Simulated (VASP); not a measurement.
# SiH₃Cl: constrained molecular dynamics

SiH₃Cl, molecule in box, 5 atoms in the cell. PBE, constrained or biased molecular dynamics; PAW potentials Si, Cl, H (PBE set).

Held coordinates: R 1 4.

## Input

INCAR:
```
PREC = Normal
EDIFF = 1E-5
LREAL = F
ALGO = Normal
NELMIN = 4
ISYM = 0
LWAVE = F
LCHARG = F
IBRION = 0
ISIF = 2
TEBEG = 350
POTIM = 1.0
RANDOM_SEED = 789788 0 0
ENCUT = 260
ISMEAR = 0
SIGMA = 0.02
MDALGO = 2
SMASS = 0
LBLUEOUT = T
NSW = 40
```

KPOINTS:
```
k-points
0
Gamma
  1 1 1
```

ICONST:
```
R 1 4 0
R 1 3 7
A 4 1 3 7
M 1 4 3 7
P 1 4 1 3 7
W 1 4 1.78 9 14 7
cX 1 7
X 4 7
```

POSCAR:
```
SiH3Cl
1.0
    9.0000000000      0.0000000000      0.0000000000
    0.0000000000      8.5000000000      0.0000000000
    0.0000000000      0.0000000000      8.5000000000
Si Cl H
1 1 3
Direct
    0.4382555500      0.4486764700      0.5102352900
    0.6549555500      0.3860764800      0.5526823600
    0.3450444500      0.3890411800      0.6408235300
    0.3912888900      0.3775823500      0.3591764700
    0.4294999900      0.6224176500      0.5015529400
```

Commands:
```
cat potpaw_PBE.64/Si/POTCAR potpaw_PBE.64/Cl/POTCAR potpaw_PBE.64/H/POTCAR > POTCAR
mpirun -np 1 vasp_gam > vasp.out
```

## Result

- Mean force dA/dxi (eV per unit): -0.22

The thermostat is set to 350 K; after its first fifth the run averages 420 K.

The constraints are off by 5.0e-06 at most, with SHAKETOL = 1e-05.

ICONST:
```
R 1 4 0
R 1 3 7
A 4 1 3 7
M 1 4 3 7
P 1 4 1 3 7
W 1 4 1.78 9 14 7
cX 1 7
X 4 7
```

REPORT:
```
MDALGO =   2
               SCALING =       0
                 CNEXP =     9.000   14.000
           EQUI_REGIME =      0
          SHAKEMAXITER =      1000
              SHAKETOL =   0.100000E-04
          SHAKETOLSOFT =   0.100000E-04
              SHAKESCA =    2.00000000
           RANDOM_SEED =            789788                0                0

   original number of atomic DOF:         12
   number of independent constraints:      1
   number of active DOF:                  11

========================================
         MD step No.       1
========================================

  Atomic velocities initialized by STEP_tb

  >Monit_coord
   mc> R          1.48081
   mc> A          1.92685
   mc> M          0.84509
   mc> P          0.99993
   mc> W          0.87580
   mc> cX         3.94430
   mc> X          0.39129

  SHAKE converged in   10 steps

  >Const_coord
   cc> R    1.48071   1.48071 -0.342427E-05

  >Blue_moon
        lambda        |z|^(-1/2)    GkT           |z|^(-1/2)*(lambda+GkT)
   b_m>  0.175126E+00  0.982659E+00  0.214404E-13  0.172089E+00

  >Energies
                    E_tot             E_pot             E_kin               EPS                ES
[... 57 lines left out ...]
   mc> M          0.87588
   mc> P          0.98225
   mc> W          0.87580
   mc> cX         3.88697
   mc> X          0.37298

  SHAKE converged in   10 steps

  >Const_coord
   cc> R    1.48071   1.48072  0.484453E-05

  >Blue_moon
        lambda        |z|^(-1/2)    GkT           |z|^(-1/2)*(lambda+GkT)
   b_m> -0.247766E+00  0.982659E+00  0.207150E-13 -0.243469E+00

  >Energies
                    E_tot             E_pot             E_kin               EPS                ES
   e_b>   -0.18630532E+02   -0.18783685E+02    0.28517527E+00    0.33954782E-01   -0.16536257E+00

  >Temperature
               T_sim     T_inst
   tmprt>    350.000    601.691

  >Thermostat:
           s(n+1) sdot(n+1)      s(n)   sdot(n)        Qs
   s_b>  -0.44653   0.05568  -0.49843   0.04811   0.00349

           RANDOM_SEED =            789788               30                0
```

Limits: the run is only 0.04 ps long, so its averages are rough.

VASP 6.6.1 took 88 s on 1 core (Intel Xeon Platinum 8375C @ 2.90GHz (Ice Lake)), a shared host.
